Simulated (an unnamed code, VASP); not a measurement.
# Cross-check of TePtS between VASP and the unnamed code

Wanted: the spread between two codes on one cell, functional and k mesh. The cell is taken from a series of runs on this material, whose earlier steps may have relaxed, scaled, displaced or heated it; both programs get it as it stands.

Program: the unnamed code. Level of theory: plane waves, with VASP 6.6.1 beside it; PBE. Results are calculated unless marked as measured.

## 1. Set-up

The cell holds 3 atoms: 1 Pt, 1 S and 1 Te. Its edges and angles: a = 3.811 Å, b = 3.754 Å, c = 30.000 Å, α = 90.0°, β = 90.0°, γ = 120.5°. Vacuum lies along c.

## 2. VASP: zone-centre phonons, PBE, pair 1

Second derivatives magnify differences that forces hide, and they need a tight electronic threshold.

Lines of VASP's logs that name or quote its potential files are left out.

File INCAR:

```
SYSTEM = TePtS
PREC = Accurate
ENCUT = 500
EDIFF = 1E-08
NELM = 120
ISMEAR = 0
SIGMA = 0.01
LREAL = .FALSE.
ALGO = Normal
GGA = PE
NBANDS = 17
LASPH = .TRUE.
LORBIT = 11
LWAVE = .FALSE.
LCHARG = .FALSE.
ISIF = 2
IBRION = 8
GGA_COMPAT = .FALSE.
EFERMI = MIDGAP
NELMDL = -8
KPAR = 2
```

File POSCAR:

```
TePtS
1.0
    3.8106982977      0.0000000000      0.0000000000
   -1.9053491489      3.2341583014      0.0000000000
    0.0000000000      0.0000000000     30.0000000000
Pt S Te
1 1 1
Direct
    0.0004499356      0.0008998712      0.3350942099
    0.3352626499      0.6705252998      0.3752328795
    0.6642874145      0.3285748290      0.2863395772
```

File KPOINTS:

```
Automatic mesh
0
Gamma
9 9 1
0 0 0
```

The projector-augmented-wave data sets are Pt, S and Te (PBE family, release 64).

Run with:

```bash
$ mpirun -np 2 vasp_std
```

Numbers of over 12 decimals in the logs are rounded to 6 here.

Output:

```text
[banner, memory and clock lines left out]
running    2 mpi-ranks, on    1 nodes
 distrk:  each k-point on    1 cores,    2 groups
 distr:  one band on    1 cores,    1 groups

 POSCAR found type information on POSCAR PtS Te
 POSCAR found :  3 types and       3 ions
 LDA part: xc-table for (Slater+PW92), standard interpolation
 POSCAR, INCAR and KPOINTS ok, starting setup
 FFT: planning ... GRIDC
 FFT: planning ... GRID_SOFT
 FFT: planning ... GRID
 WAVECAR not read
 entering main loop
       N       E                     dE             d eps       ncg     rms          rms(c)
DAV:   1     0.167839102436E+03    0.16784E+03   -0.65238E+03   850   0.868E+02
DAV:   2     0.435232584385E+01   -0.16349E+03   -0.15487E+03  1461   0.153E+02
DAV:   3    -0.148717966518E+02   -0.19224E+02   -0.19107E+02  1096   0.671E+01
DAV:   4    -0.152338956561E+02   -0.36210E+00   -0.36152E+00  1133   0.111E+01
DAV:   5    -0.152431598696E+02   -0.92642E-02   -0.92631E-02  1323   0.174E+00
DAV:   6    -0.152433149565E+02   -0.15509E-03   -0.15509E-03  1225   0.175E-01
DAV:   7    -0.152433167736E+02   -0.18171E-05   -0.18170E-05  1341   0.202E-02
DAV:   8    -0.152433168017E+02   -0.28051E-07   -0.27954E-07  1224   0.220E-03    0.136E+01
DAV:   9    -0.143676983498E+02    0.87562E+00   -0.53057E+00  1144   0.211E+01    0.886E+00
DAV:  10    -0.142621990510E+02    0.10550E+00   -0.17817E+00  1071   0.113E+01    0.348E+00
DAV:  11    -0.141944131663E+02    0.67786E-01   -0.20791E-01  1165   0.396E+00    0.729E-01
DAV:  12    -0.141926407226E+02    0.17724E-02   -0.35082E-02  1199   0.143E+00    0.398E-01
DAV:  13    -0.141925689442E+02    0.71778E-04   -0.24458E-03  1222   0.392E-01    0.215E-01
DAV:  14    -0.141927751975E+02   -0.20625E-03   -0.13913E-03  1073   0.197E-01    0.110E-01
[...]
DAV:  25    -0.141930349603E+02   -0.17674E-05   -0.41549E-08   966   0.622E-04    0.210E-04
DAV:  26    -0.141930359300E+02   -0.96967E-06   -0.13919E-08   919   0.318E-04    0.127E-04
DAV:  27    -0.141930363097E+02   -0.37973E-06   -0.45705E-09   935   0.215E-04    0.831E-05
DAV:  28    -0.141930364871E+02   -0.17742E-06   -0.52808E-10   905   0.922E-05    0.673E-05
DAV:  29    -0.141930365767E+02   -0.89589E-07   -0.43299E-10   862   0.720E-05    0.586E-05
DAV:  30    -0.141930366130E+02   -0.36320E-07    0.26672E-11   792   0.435E-05    0.340E-05
DAV:  31    -0.141930366246E+02   -0.11593E-07    0.21692E-10   859   0.214E-05    0.282E-05
DAV:  32    -0.141930366329E+02   -0.83000E-08    0.23710E-10   823   0.206E-05
   1 F= -.14193037E+02 E0= -.14193037E+02  d E =0.000000E+00
 Linear response reoptimize wavefunctions to high precision
DAV:   1    -0.141930366346E+02   -0.17246E-08    0.25408E-10   902   0.762E-06
DAV:   2    -0.141930366347E+02   -0.15461E-10    0.27386E-10   956   0.216E-06
 Linear response DOF=           9
 Linear response progress:
  Degree of freedom:   1/  9
       N       E                     dE             d eps       ncg     rms          rms(c)
RMM:   1    -0.254005213868E+00   -0.25401E+00   -0.25387E-01  2542   0.335E+00
RMM:   2    -0.247823987851E+00    0.61812E-02   -0.74317E-03  2148   0.524E-01    0.215E-01
RMM:   3    -0.247729822366E+00    0.94165E-04   -0.42380E-04  2140   0.130E-01    0.132E-01
RMM:   4    -0.248355777313E+00   -0.62595E-03   -0.71824E-04  2257   0.152E-01    0.227E-02
RMM:   5    -0.248303360276E+00    0.52417E-04   -0.45869E-05  2250   0.423E-02    0.102E-02
RMM:   6    -0.248301566775E+00    0.17935E-05   -0.10127E-05  2338   0.174E-02    0.232E-03
RMM:   7    -0.248290154156E+00    0.11413E-04   -0.15217E-06  2441   0.738E-03    0.146E-03
RMM:   8    -0.248279860760E+00    0.10293E-04   -0.17441E-07  2374   0.234E-03    0.274E-04
RMM:   9    -0.248277776769E+00    0.20840E-05    0.91986E-08  2481   0.744E-04    0.228E-04
RMM:  10    -0.248278712161E+00   -0.93539E-06    0.27924E-07  2484   0.510E-04    0.352E-05
RMM:  11    -0.248278895038E+00   -0.18288E-06    0.44213E-07  2512   0.119E-04    0.179E-05
[...]
Degree of freedom:   4/  9
       N       E                     dE             d eps       ncg     rms          rms(c)
RMM:   1    -0.101055050800E+00   -0.10106E+00    0.24402E-02  3372   0.200E+00
RMM:   2    -0.992469389434E-01    0.18081E-02   -0.28310E-03  2316   0.318E-01    0.141E-01
RMM:   3    -0.993221080594E-01   -0.75169E-04   -0.11807E-04  2258   0.703E-02    0.755E-02
RMM:   4    -0.994823234463E-01   -0.16022E-03   -0.33620E-05  2327   0.380E-02    0.119E-02
RMM:   5    -0.994812326226E-01    0.10908E-05    0.40371E-07  2441   0.886E-03    0.470E-03
RMM:   6    -0.994633356837E-01    0.17897E-04   -0.39863E-07  2457   0.351E-03    0.124E-03
RMM:   7    -0.994688756137E-01   -0.55399E-05   -0.28366E-07  2461   0.110E-03    0.477E-04
RMM:   8    -0.994698629194E-01   -0.98731E-06   -0.68662E-09  2489   0.386E-04    0.190E-04
RMM:   9    -0.994698025250E-01    0.60394E-07    0.68862E-08  2518   0.128E-04    0.628E-05
RMM:  10    -0.994697257299E-01    0.76795E-07    0.38739E-08  2485   0.903E-05    0.152E-05
RMM:  11    -0.994697532967E-01   -0.27567E-07    0.20575E-08  2603   0.317E-05    0.772E-06
RMM:  12    -0.994697804819E-01   -0.27185E-07   -0.28154E-09  2556   0.193E-05    0.563E-06
RMM:  13    -0.994697913494E-01   -0.10867E-07    0.13683E-08  2498   0.181E-05    0.119E-06
[...]
RMM:   3    -0.135563236774E+00    0.15038E-03   -0.21330E-04  1426   0.773E-02    0.128E-01
RMM:   4    -0.135552276454E+00    0.10960E-04   -0.95664E-05  1435   0.583E-02    0.242E-02
RMM:   5    -0.135569961314E+00   -0.17685E-04   -0.30651E-05  1514   0.313E-02    0.105E-02
RMM:   6    -0.135582514524E+00   -0.12553E-04   -0.15457E-06  1496   0.644E-03    0.430E-03
RMM:   7    -0.135586755123E+00   -0.42406E-05   -0.42735E-07  1530   0.301E-03    0.136E-03
RMM:   8    -0.135586332398E+00    0.42272E-06   -0.56840E-08  1529   0.103E-03    0.858E-04
RMM:   9    -0.135585121978E+00    0.12104E-05   -0.38408E-08  1524   0.924E-04    0.283E-04
RMM:  10    -0.135586647662E+00   -0.15257E-05   -0.80716E-09  1533   0.230E-04    0.126E-04
RMM:  11    -0.135588453469E+00   -0.18058E-05   -0.23035E-08  1517   0.227E-04    0.552E-05
RMM:  12    -0.135588895328E+00   -0.44186E-06   -0.95132E-08  1588   0.175E-04    0.337E-05
RMM:  13    -0.135589915761E+00   -0.10204E-05   -0.10994E-07  1584   0.186E-04    0.214E-05
RMM:  14    -0.135590069092E+00   -0.15333E-06    0.33906E-08  1609   0.799E-05    0.123E-05
RMM:  15    -0.135590102266E+00   -0.33174E-07    0.28061E-08  1593   0.360E-05    0.700E-06
RMM:  16    -0.135590086814E+00    0.15452E-07   -0.31648E-08  1652   0.538E-05    0.313E-06
RMM:  17    -0.135590099483E+00   -0.12669E-07   -0.16608E-08  1556   0.228E-05    0.184E-06
RMM:  18    -0.135590103876E+00   -0.43937E-08    0.10385E-08  1576   0.231E-05    0.138E-06
 first order change of Fermi-energy   0.18179E+00
 force on displaced ion       2 direction 3 :   0.000  -0.062  -8.746
 Linear response progress:
  Degree of freedom:   7/  9
       N       E                     dE             d eps       ncg     rms          rms(c)
RMM:   1    -0.403466427680E-01   -0.40347E-01    0.28889E-02  3465   0.104E+00
RMM:   2    -0.401408811741E-01    0.20576E-03   -0.18011E-03  2337   0.216E-01    0.893E-02
RMM:   3    -0.400976067859E-01    0.43274E-04   -0.82763E-05  2266   0.545E-02    0.569E-02
RMM:   4    -0.400632907542E-01    0.34316E-04   -0.22440E-05  2357   0.328E-02    0.679E-03
RMM:   5    -0.400554160071E-01    0.78747E-05   -0.15070E-06  2476   0.678E-03    0.375E-03
RMM:   6    -0.400477445073E-01    0.76715E-05   -0.75697E-07  2431   0.304E-03    0.967E-04
RMM:   7    -0.400473767485E-01    0.36776E-06   -0.48966E-08  2503   0.760E-04    0.551E-04
RMM:   8    -0.400473064042E-01    0.70344E-07    0.37489E-08  2495   0.325E-04    0.239E-04
RMM:   9    -0.400472556815E-01    0.50723E-07    0.94849E-08  2517   0.118E-04    0.942E-05
RMM:  10    -0.400472417729E-01    0.13909E-07   -0.17113E-09  2509   0.643E-05    0.206E-05
RMM:  11    -0.400472514059E-01   -0.96330E-08    0.12392E-08  2576   0.225E-05    0.624E-06
 first order change of Fermi-energy  -0.54163E-03
 force on displaced ion       3 direction 1 :  -8.443  -0.001   0.000
 Linear response progress:
  Degree of freedom:   8/  9
       N       E                     dE             d eps       ncg     rms          rms(c)
RMM:   1    -0.400157137770E-01   -0.40016E-01    0.26698E-02  2108   0.104E+00
RMM:   2    -0.397507295084E-01    0.26498E-03   -0.17425E-03  1425   0.212E-01    0.874E-02
RMM:   3    -0.397048420260E-01    0.45887E-04   -0.82756E-05  1390   0.535E-02    0.554E-02
RMM:   4    -0.396669760213E-01    0.37866E-04   -0.26498E-05  1442   0.321E-02    0.713E-03
RMM:   5    -0.396588957821E-01    0.80802E-05   -0.16790E-06  1528   0.758E-03    0.396E-03
RMM:   6    -0.396545683941E-01    0.43274E-05   -0.34222E-07  1509   0.301E-03    0.233E-03
RMM:   7    -0.396505916317E-01    0.39768E-05   -0.25065E-08  1504   0.177E-03    0.684E-04
RMM:   8    -0.396505781444E-01    0.13487E-07    0.46287E-09  1541   0.610E-04    0.313E-04
RMM:   9    -0.396504532309E-01    0.12491E-06    0.31850E-09  1539   0.238E-04    0.110E-04
RMM:  10    -0.396504063447E-01    0.46886E-07    0.17086E-09  1550   0.775E-05    0.588E-05
RMM:  11    -0.396503915699E-01    0.14775E-07   -0.12032E-08  1530   0.606E-05    0.928E-06
RMM:  12    -0.396504043380E-01   -0.12768E-07   -0.19190E-08  1597   0.184E-05    0.435E-06
RMM:  13    -0.396504123373E-01   -0.79993E-08   -0.21969E-09  1548   0.133E-05    0.203E-06
 first order change of Fermi-energy  -0.41105E+00
 force on displaced ion       3 direction 2 :   0.000  -8.513  -0.069
 Linear response progress:
  Degree of freedom:   9/  9
       N       E                     dE             d eps       ncg     rms          rms(c)
RMM:   1    -0.794906429517E-01   -0.79491E-01    0.27013E-02  1988   0.104E+00
RMM:   2    -0.786891433670E-01    0.80150E-03   -0.14448E-03  1394   0.213E-01    0.143E-01
RMM:   3    -0.784969317158E-01    0.19221E-03   -0.15856E-04  1486   0.660E-02    0.962E-02
RMM:   4    -0.784191104669E-01    0.77821E-04   -0.14135E-04  1546   0.536E-02    0.394E-02
RMM:   5    -0.783829322438E-01    0.36178E-04   -0.45575E-05  1523   0.299E-02    0.135E-02
RMM:   6    -0.783990614023E-01   -0.16129E-04   -0.41275E-06  1529   0.111E-02    0.710E-03
RMM:   7    -0.784047096291E-01   -0.56482E-05   -0.63520E-07  1535   0.378E-03    0.185E-03
RMM:   8    -0.784064582241E-01   -0.17486E-05   -0.87675E-08  1532   0.166E-03    0.145E-03
RMM:   9    -0.784086755838E-01   -0.22174E-05   -0.77695E-08  1541   0.154E-03    0.757E-04
RMM:  10    -0.784104933760E-01   -0.18178E-05   -0.23864E-08  1527   0.401E-04    0.520E-04
RMM:  11    -0.784152183642E-01   -0.47250E-05   -0.97786E-08  1575   0.782E-04    0.200E-04
RMM:  12    -0.784165053322E-01   -0.12870E-05   -0.40042E-09  1602   0.297E-04    0.157E-04
RMM:  13    -0.784181084113E-01   -0.16031E-05   -0.16657E-07  1632   0.393E-04    0.739E-05
RMM:  14    -0.784181959012E-01   -0.87490E-07   -0.39536E-07  1644   0.119E-04    0.409E-05
RMM:  15    -0.784182665631E-01   -0.70662E-07   -0.34013E-07  1664   0.113E-04    0.174E-05
RMM:  16    -0.784182565394E-01    0.10024E-07   -0.14661E-07  1698   0.107E-04    0.249E-05
RMM:  17    -0.784183122355E-01   -0.55696E-07   -0.17689E-08  1689   0.657E-05    0.563E-06
RMM:  18    -0.784183234208E-01   -0.11185E-07    0.11104E-08  1607   0.213E-05    0.324E-06
RMM:  19    -0.784183396078E-01   -0.16187E-07    0.60675E-09  1657   0.294E-05    0.311E-06
RMM:  20    -0.784183507828E-01   -0.11175E-07   -0.23107E-08  1520   0.151E-05    0.178E-06
RMM:  21    -0.784183522259E-01   -0.14430E-08    0.17965E-08  1519   0.134E-05    0.127E-06
 first order change of Fermi-energy   0.15220E+00
 force on displaced ion       3 direction 3 :   0.000  -0.072  -9.515
 Linear response finished
```

From OUTCAR (step 2):

```text
ion  position               nearest neighbor table
   1  0.000  0.001  0.335-   2 2.48   2 2.49   2 2.49   3 2.62   3 2.63   3 2.63
   2  0.335  0.671  0.375-   1 2.48   1 2.49   1 2.49
   3  0.664  0.329  0.286-   1 2.62   1 2.63   1 2.63

  LATTYP: Found a base centered orthorhombic cell.
 ALAT       =     3.8106982977
 B/A-ratio  =     1.6974097915
 C/A-ratio  =     7.8725728610

 Subroutine GETGRP returns: Found  2 space group operations
 (whereof  2 operations were pure point group operations)

The static configuration has the point symmetry C_1h.

 Found     25 irreducible k-points:

   k-points           NKPTS =     25   k-points in BZ     NKDIM =     25   number of bands    NBANDS=     17

   dimension x,y,z NGX =    28 NGY =   28 NGZ =  224
   dimension x,y,z NGXF=    56 NGYF=   56 NGZF=  448

   ENCUT  =  500.0 eV  36.75 Ry    6.06 a.u.   6.95  6.84 54.70*2*pi/ulx,y,z

   NELECT =      22.0000    total number of electrons

 k-points in reciprocal lattice and weights: Automatic mesh
   0.00000000  0.00000000  0.00000000       0.012
   0.11111111  0.00000000  0.00000000       0.049
   0.22222222  0.00000000  0.00000000       0.049
   0.33333333  0.00000000  0.00000000       0.049
   0.44444444  0.00000000  0.00000000       0.049
   0.00000000  0.11111111  0.00000000       0.025
   0.11111111  0.11111111  0.00000000       0.049
   0.22222222  0.11111111  0.00000000       0.049
   0.33333333  0.11111111  0.00000000       0.049
[...]
0.00000000  0.44444444  0.00000000       0.025
   0.11111111  0.44444444  0.00000000       0.025

 average (electrostatic) potential at core
       1 -77.5756       2 -94.5839       3 -97.7991

  Total        0.1453351      0.8853767     -0.1050781     -0.0000000     -0.0015947      0.0000000
  in kB        0.6297875      3.8366448     -0.4553399     -0.0000000     -0.0069105      0.0000000
  external PRESSURE =       1.3370308 kB  Pullay stress =       0.0000000 kB

  energy-cutoff  :      500.00
  volume of cell :      369.73
      direct lattice vectors                 reciprocal lattice vectors
     3.810698298  0.000000000  0.000000000     0.262419095  0.154599730  0.000000000
    -1.905349149  3.234158301  0.000000000     0.000000000  0.309199460  0.000000000
     0.000000000  0.000000000 30.000000000     0.000000000  0.000000000  0.033333333

 POSITION                                       TOTAL-FORCE (eV/Angst)
 -----------------------------------------------------------------------------------
     -0.00000      0.00291     10.05283         0.000000     -0.000303     -0.000505
     -0.00000      2.16858     11.25699         0.000000     -0.000448     -0.029574
      1.90535      1.06266      8.59019        -0.000000      0.000752      0.030079
 -----------------------------------------------------------------------------------
    total drift:                               -0.000000      0.000162     -0.000276

 Eigenvectors and eigenvalues of the dynamical matrix
 ----------------------------------------------------

   1 f  =    8.666423 THz    54.452741 2PiTHz  289.080752 cm-1    35.841429 meV
             X         Y         Z           dx          dy          dz
     -0.000000  0.002910 10.052826    -0.000000    0.011934    0.352688
     -0.000000  2.168585 11.256986     0.000000   -0.026721   -0.934718
      1.905349  1.062663  8.590187     0.000000   -0.001266    0.032481

   2 f  =    7.507914 THz    47.173614 2PiTHz  250.437047 cm-1    31.050223 meV
             X         Y         Z           dx          dy          dz
     -0.000000  0.002910 10.052826    -0.000000    0.429091   -0.008422
     -0.000000  2.168585 11.256986     0.000000   -0.899250    0.027992
      1.905349  1.062663  8.590187     0.000000   -0.079770   -0.003582

   3 f  =    7.271641 THz    45.689066 2PiTHz  242.555825 cm-1    30.073076 meV
             X         Y         Z           dx          dy          dz
     -0.000000  0.002910 10.052826    -0.433134   -0.000000    0.000000
     -0.000000  2.168585 11.256986     0.897221    0.000000   -0.000000
      1.905349  1.062663  8.590187     0.085958    0.000000    0.000000

   4 f  =    5.329388 THz    33.485535 2PiTHz  177.769260 cm-1    22.040569 meV
             X         Y         Z           dx          dy          dz
     -0.000000  0.002910 10.052826     0.000000   -0.030475   -0.569643
     -0.000000  2.168585 11.256986     0.000000   -0.022555   -0.187021
      1.905349  1.062663  8.590187    -0.000000    0.049021    0.797928

   5 f  =    5.014154 THz    31.504857 2PiTHz  167.254163 cm-1    20.736864 meV
             X         Y         Z           dx          dy          dz
     -0.000000  0.002910 10.052826    -0.000000    0.514639   -0.034890
     -0.000000  2.168585 11.256986    -0.000000    0.315797   -0.012826
      1.905349  1.062663  8.590187     0.000000   -0.794725    0.049493

   6 f  =    4.993916 THz    31.377702 2PiTHz  166.579119 cm-1    20.653169 meV
             X         Y         Z           dx          dy          dz
     -0.000000  0.002910 10.052826     0.512362    0.000000   -0.000000
     -0.000000  2.168585 11.256986     0.323555    0.000000   -0.000000
      1.905349  1.062663  8.590187    -0.795486   -0.000000    0.000000

   7 f/i=    0.000558 THz     0.003507 2PiTHz    0.018616 cm-1     0.002308 meV
             X         Y         Z           dx          dy          dz
     -0.000000  0.002910 10.052826    -0.000000   -0.699785   -0.245446
     -0.000000  2.168585 11.256986    -0.000000   -0.283725   -0.099568
      1.905349  1.062663  8.590187    -0.000000   -0.565884   -0.198543

   8 f/i=    0.000612 THz     0.003848 2PiTHz    0.020428 cm-1     0.002533 meV
             X         Y         Z           dx          dy          dz
     -0.000000  0.002910 10.052826     0.000000    0.245474   -0.699704
     -0.000000  2.168585 11.256986     0.000000    0.099497   -0.283661
      1.905349  1.062663  8.590187     0.000000    0.198544   -0.566015

   9 f/i=    0.001044 THz     0.006562 2PiTHz    0.034835 cm-1     0.004319 meV
             X         Y         Z           dx          dy          dz
     -0.000000  0.002910 10.052826     0.741539   -0.000000    0.000000
     -0.000000  2.168585 11.256986     0.300510   -0.000000    0.000000
      1.905349  1.062663  8.590187     0.599845   -0.000000    0.000000

 ELASTIC MODULI CONTR FROM IONIC RELAXATION (kBar)
 Direction    XX          YY          ZZ          XY          YZ          ZX
 --------------------------------------------------------------------------------
 XX        -151.7863    -81.4373   -140.0317      0.0000     64.3571     -0.0000
 YY         -81.4373   -161.3519   -141.6889      0.0000    -73.9089      0.0000
 ZZ        -140.0317   -141.6889   -169.7304      0.0000     -0.9482      0.0000
 XY           0.0000      0.0000      0.0000    -38.4445      0.0000     64.4368
 YZ          64.3571    -73.9089     -0.9482      0.0000   -131.6510      0.0000
 ZX          -0.0000      0.0000      0.0000     64.4368      0.0000   -111.3463
 --------------------------------------------------------------------------------
```

[end of part 1 of 3]

[Lines on the potential files, build, host, timing and source positions are cut from VASP's logs without a mark.]

[Logs are printed without paths, hosts, clocks, repeated set-up lines and the standing remarks that a program may print on its own settings, such as how far it seeks lower states.]

[Hosts, paths, dates, database ids (printed as entryN), source tags and the programs' standing remarks are cut or masked in the printed files.]

[VASP runs that did not converge can be left out without a line of their own.]
